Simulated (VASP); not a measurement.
OSZICAR of a VASP run on Ge43H16N:

### OSZICAR
```
       N       E                     dE             d eps       ncg     rms          rms(c)
DAV:   1    -0.247625867957E+03   -0.24763E+03   -0.79968E-07  2048   0.316E-03    0.520E-04
DAV:   2    -0.247625867941E+03    0.15813E-07   -0.56600E-07  2088   0.542E-03    0.613E-04
DAV:   3    -0.247625867862E+03    0.78890E-07   -0.10793E-07  1792   0.239E-03    0.989E-05
DAV:   4    -0.247625867863E+03   -0.10314E-08   -0.43214E-08  1520   0.382E-04
   1 F= -.24762587E+03 E0= -.24762050E+03  d E =-.107340E-01  mag=     1.0000
```

### Question
Which electronic solver shows in the log?

### Answer
It is blocked Davidson (ALGO = Normal, or the opening steps of other solvers). The INCAR had ALGO = Normal.

### Question
How was spin treated?

### Answer
Collinear spin (ISPIN = 2): the summary line carries one mag value, 1.00 μB in the cell.

### Question
Can the final energy be trusted as converged?

### Answer
Self-consistency was reached. It stopped with EDIFF = 1E-6, NELM = 100 (PBE GGA, plane waves, VASP's PBE PAW potentials (set 64)). This is a single-point run at fixed atoms, not a relaxation: forces of up to 0.35 eV/Å remain, so the energy is not that of a relaxed structure.

The cell is a thin Ge(100) film (diamond structure) with vacuum, its faces ended by H and one Ge atom replaced by N. The total moment is held at 1 μB (NUPDOWN = 1), the smallest that an odd number of electrons (193) allows with whole spins; this run doesn't test higher moments.
